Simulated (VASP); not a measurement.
Level of theory: PBE GGA, VASP's PBE PAW potentials (set 64) (plane waves; VASP).

A VASP calculation is set up with these files.

File KPOINTS:
```
Automatic mesh
0
Gamma
14 14 14
0 0 0
```

### POSCAR
```
NbN
1.0
  0.0000000000   2.2092268224   2.2092268224
  2.2092268224   0.0000000000   2.2092268224
  2.2092268224   2.2092268224   0.0000000000
Nb N
1 1
Cart
  0.0000000000   0.0000000000   0.0000000000
  2.2092268224   2.2092268224   2.2092268224
```

**INCAR**
```
! general
SYSTEM  = NbN
PREC    = Accurate
ENCUT   = 620   ! plane-wave cut-off (eV)
LREAL   = .FALSE.   ! projection in real space or not
LASPH   = .TRUE.   ! aspherical one-centre terms

! electronic loop
EDIFF   = 1E-6
NELM    = 100   ! most electronic steps
ALGO    = Normal
LMAXMIX = 4

! smearing
ISMEAR  = 1
SIGMA   = 0.1

! functional
GGA     = PE   ! PBE

! ions
IBRION  = 2
NSW     = 40
ISIF    = 3   ! ions, shape and volume
EDIFFG  = -0.02

! output
LWAVE   = .FALSE.
LCHARG  = .FALSE.
```

POTCAR, in this order: Nb_sv N (PBE.64 set). Program: vasp_std.

### Question
Predict the energy per atom (σ→0), band gap (on the k-mesh).

### Answer

```json
{
  "energy per atom (σ→0)": "-10268 meV/atom",
  "band gap (on the k-mesh)": "none (metal, semimetal or under 0.01 eV)"
}
```

File OSZICAR:
```
...
DAV:   8    -0.205395773134E+02    0.12757E-01   -0.18532E-01  3671   0.491E+00    0.828E-01
DAV:   9    -0.205357784263E+02    0.37989E-02   -0.36554E-02  3907   0.217E+00    0.463E-01
DAV:  10    -0.205358923502E+02   -0.11392E-03   -0.17985E-03  3639   0.577E-01    0.167E-01
DAV:  11    -0.205357843565E+02    0.10799E-03   -0.76316E-04  3709   0.299E-01    0.410E-02
DAV:  12    -0.205357839690E+02    0.38754E-06   -0.41956E-05  3847   0.780E-02    0.131E-02
DAV:  13    -0.205357849900E+02   -0.10210E-05   -0.41232E-06  3205   0.340E-02    0.846E-03
DAV:  14    -0.205357849277E+02    0.62315E-07   -0.61126E-07  1677   0.123E-02
   1 F= -.20535785E+02 E0= -.20535560E+02  d E =-.205358E+02
```

The compound is NbN in the rock salt structure, the cubic δ form, which competes with hexagonal ones. It was relaxed first. VASP warned that the highest band is occupied, so more bands are needed.
